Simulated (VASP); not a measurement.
Calculation: LDA (Ceperley-Alder, Perdew-Zunger), VASP's LDA PAW potentials (set 64) (plane waves; VASP).

Input for VASP

INCAR:
```
! general
SYSTEM =TlCl
PREC   =Accurate
ENCUT  =500
LREAL  =F   ! projection in real space or not
LASPH  =T   ! aspherical one-centre terms

! electronic loop
EDIFF  =1E-6   ! SCF stop (eV)
NELM   =100
ALGO   =Normal   ! blocked Davidson
LMAXMIX=4   ! l cut-off of mixed one-centre charges

! smearing
ISMEAR =0   ! Gaussian
SIGMA  =0.05   ! width (eV)

! ions
IBRION =2
NSW    =40
ISIF   =3   ! ions, shape and volume
EDIFFG =-0.02
PSTRESS=100

! output
LWAVE  =F
LCHARG =F
```

### KPOINTS
```
Automatic mesh
0
Gamma
7 7 7
0 0 0
```

**POSCAR**
```
TlCl
1
    3.5701251213     0.0000000000     0.0000000000
    0.0000000000     3.5701251213     0.0000000000
    0.0000000000     0.0000000000     3.5701251213
Tl Cl
1 1
Direct
  0.0000000000   0.0000000000   0.0000000000
  0.5000000000   0.5000000000   0.5000000000
```

POTCAR, in this order: Tl_d Cl (LDA.64 set). Program: vasp_std.

The run wrote:

### OUTCAR
```
 ion  position               nearest neighbor table
   1  0.000  0.000  0.000-   2 3.09   2 3.09   2 3.09   2 3.09   2 3.09   2 3.09   2 3.09   2 3.09
  LATTYP: Found a simple cubic cell.
 ALAT       =     3.5701251213
 Subroutine PRICEL returns:
 Original cell was already a primitive cell.
 Subroutine GETGRP returns: Found 48 space group operations
The static configuration has the point symmetry O_h .
The dynamic configuration has the point symmetry O_h .
 Subroutine INISYM returns: Found 48 space group operations
 Subroutine IBZKPT returns following result:
 Found     20 irreducible k-points:

 Following reciprocal coordinates:
            Coordinates               Weight
  0.000000  0.000000  0.000000      1.000000
  0.142857  0.000000  0.000000      6.000000
  0.285714  0.000000  0.000000      6.000000
  0.428571  0.000000  0.000000      6.000000
  0.142857  0.142857  0.000000     12.000000
  0.285714  0.142857  0.000000     24.000000
  0.428571  0.142857  0.000000     24.000000
  0.285714  0.285714  0.000000     12.000000
  0.428571  0.285714  0.000000     24.000000
  0.428571  0.428571  0.000000     12.000000
...
```

File OSZICAR:
```
       N       E                     dE             d eps       ncg     rms          rms(c)
DAV:   1     0.953379126277E+02    0.95338E+02   -0.10362E+04   592   0.126E+03
DAV:   2    -0.395544030741E+01   -0.99293E+02   -0.97095E+02   704   0.257E+02
DAV:   3    -0.715385686327E+01   -0.31984E+01   -0.31934E+01   590   0.434E+01
DAV:   4    -0.717661006160E+01   -0.22753E-01   -0.22751E-01   722   0.430E+00
DAV:   5    -0.717688007976E+01   -0.27002E-03   -0.27002E-03   590   0.437E-01    0.533E+00
DAV:   6    -0.695331996504E+01    0.22356E+00   -0.47434E-01   584   0.480E+00    0.342E+00
DAV:   7    -0.693795266402E+01    0.15367E-01   -0.83952E-02   608   0.182E+00    0.164E+00
DAV:   8    -0.693540397907E+01    0.25487E-02   -0.11344E-02   596   0.867E-01    0.150E-01
DAV:   9    -0.693520189764E+01    0.20208E-03   -0.63073E-04   656   0.199E-01    0.522E-02
DAV:  10    -0.693521106322E+01   -0.91656E-05   -0.17438E-04   602   0.952E-02    0.189E-02
DAV:  11    -0.693520805259E+01    0.30106E-05   -0.18630E-05   608   0.347E-02    0.116E-02
DAV:  12    -0.693520803742E+01    0.15176E-07   -0.11253E-06   374   0.912E-03
   1 F= -.40950682E+01 E0= -.40950682E+01  d E =-.409507E+01
       N       E                     dE             d eps       ncg     rms          rms(c)
DAV:   1    -0.877001530259E+01   -0.18348E+01   -0.38421E+01   560   0.563E+01    0.863E+00
DAV:   2    -0.691818162816E+01    0.18518E+01   -0.41186E+00   560   0.207E+01    0.267E+00
DAV:   3    -0.669611973035E+01    0.22206E+00   -0.84549E-01   572   0.878E+00    0.166E+00
DAV:   4    -0.669116832875E+01    0.49514E-02   -0.21315E-02   584   0.135E+00    0.636E-01
DAV:   5    -0.669074550292E+01    0.42283E-03   -0.17784E-03   644   0.390E-01    0.119E-01
DAV:   6    -0.669077557275E+01   -0.30070E-04   -0.21156E-04   632   0.122E-01    0.271E-02
DAV:   7    -0.669077259424E+01    0.29785E-05   -0.52916E-06   608   0.220E-02    0.210E-02
DAV:   8    -0.669077232840E+01    0.26584E-06   -0.48766E-06   600   0.218E-02
   2 F= -.41315467E+01 E0= -.41315467E+01  d E =-.364785E-01
       N       E                     dE             d eps       ncg     rms          rms(c)
DAV:   1    -0.701912170165E+01   -0.32835E+00   -0.43173E+00   560   0.198E+01    0.282E+00
DAV:   2    -0.682466454235E+01    0.19446E+00   -0.38195E-01   560   0.548E+00    0.976E-01
DAV:   3    -0.679653318524E+01    0.28131E-01   -0.10276E-01   566   0.296E+00    0.778E-01
DAV:   4    -0.679582695738E+01    0.70623E-03   -0.27627E-03   590   0.458E-01    0.174E-01
DAV:   5    -0.679571944924E+01    0.10751E-03   -0.50004E-04   662   0.202E-01    0.259E-02
DAV:   6    -0.679571526895E+01    0.41803E-05   -0.38697E-05   590   0.568E-02    0.956E-03
DAV:   7    -0.679571521690E+01    0.52046E-07   -0.48605E-06   578   0.244E-02
   3 F= -.41454496E+01 E0= -.41454496E+01  d E =-.503814E-01
```

OUTCAR:
```
------------------------ aborting loop because EDIFF is reached ----------------------------------------
  FORCE on cell =-STRESS in cart. coord.  units (eV):
  Direction    XX          YY          ZZ          XY          YZ          ZX
  --------------------------------------------------------------------------------------
  Total        2.6392461      2.6392461      2.6392461     -0.0000000     -0.0000000     -0.0000000
  in kB       99.5842084     99.5842084     99.5842084     -0.0000000     -0.0000000     -0.0000000
  external PRESSURE =      -0.4157916 kB  Pullay stress =     100.0000000 kB
  volume of cell :       42.46
      direct lattice vectors                 reciprocal lattice vectors
     3.488724412 -0.000000000  0.000000000     0.286637717 -0.000000000 -0.000000000
     0.000000000  3.488724412  0.000000000     0.000000000  0.286637717 -0.000000000
     0.000000000  0.000000000  3.488724412     0.000000000  0.000000000  0.286637717
  FREE ENERGIE OF THE ION-ELECTRON SYSTEM (eV)
  ---------------------------------------------------
  free  energy   TOTEN  =        -6.7957152169 eV

  energy  without entropy=       -6.7957152169  energy(sigma->0) =       -6.79571522
  enthalpy is  TOTEN    =        -4.1454495510 eV   P V=        2.6502656659

 reached required accuracy - stopping structural energy minimisation
```
(Selected blocks of OUTCAR.)

File CONTCAR:
```
TlCl
   1.00000000000000
     3.4887244124965755   -0.0000000000000000    0.0000000000000000
     0.0000000000000000    3.4887244124965755    0.0000000000000000
     0.0000000000000000    0.0000000000000000    3.4887244124965755
  Tl              Cl
     1     1
Direct
     0.0000000000000000    0.0000000000000000    0.0000000000000000
     0.5000000000000000    0.5000000000000000    0.5000000000000000
```

OUTCAR:
```
 val. band max:        5.9147132403   @ k =   0.4286   0.0000   0.0000

 cond. band min:       7.5853269710   @ k =   0.4286   0.4286   0.4286


 Fermi energy:         6.1845682871

 k-point     1 :       0.0000    0.0000    0.0000
  band No.  band energies     occupation
      1      -9.6227      2.00000
      2      -4.6471      2.00000
      3      -4.6471      2.00000
      4      -4.1006      2.00000
      5      -4.1006      2.00000
      6      -4.1006      2.00000
      7       0.8480      2.00000
      8       3.1955      2.00000
      9       3.1955      2.00000
     10       3.1955      2.00000
     11      13.0002      0.00000
     12      13.0002      0.00000
     13      15.0644      0.00000
     14      15.0644      0.00000

 k-point     2 :       0.1429    0.0000    0.0000
  band No.  band energies     occupation
      1      -9.5175      2.00000
      2      -4.6383      2.00000
      3      -4.5814      2.00000
      4      -4.1453      2.00000
      5      -4.1453      2.00000
      6      -4.0967      2.00000
      7       0.2454      2.00000
      8       3.3431      2.00000
      9       3.3431      2.00000
     10       3.7017      2.00000
     11      12.2674      0.00000
     12      13.0675      0.00000
     13      14.4849      0.00000
     14      14.4849      0.00000

 k-point     3 :       0.2857    0.0000    0.0000
  band No.  band energies     occupation
      1      -9.2599      2.00000
      2      -4.6185      2.00000
      3      -4.4585      2.00000
      4      -4.2424      2.00000
      5      -4.2424      2.00000
      6      -4.0876      2.00000
      7      -0.7190      2.00000
      8       3.6937      2.00000
      9       3.6937      2.00000
     10       4.6758      2.00000
     11      10.1064      0.00000
     12      13.2409      0.00000
     13      13.3422      0.00000
     14      13.3422      0.00000

 k-point     4 :       0.4286    0.0000    0.0000
  band No.  band energies     occupation
...
```

Energy and stress use the plane-wave basis of the starting cell. Unless said otherwise, spin-orbit coupling is left out, though it shifts the bands of the heavy elements here.

The compound is TlCl in the CsCl type structure. This run relaxes it under an external pressure of 10 GPa. Symmetry was kept, so distortions that lower it aren't found.
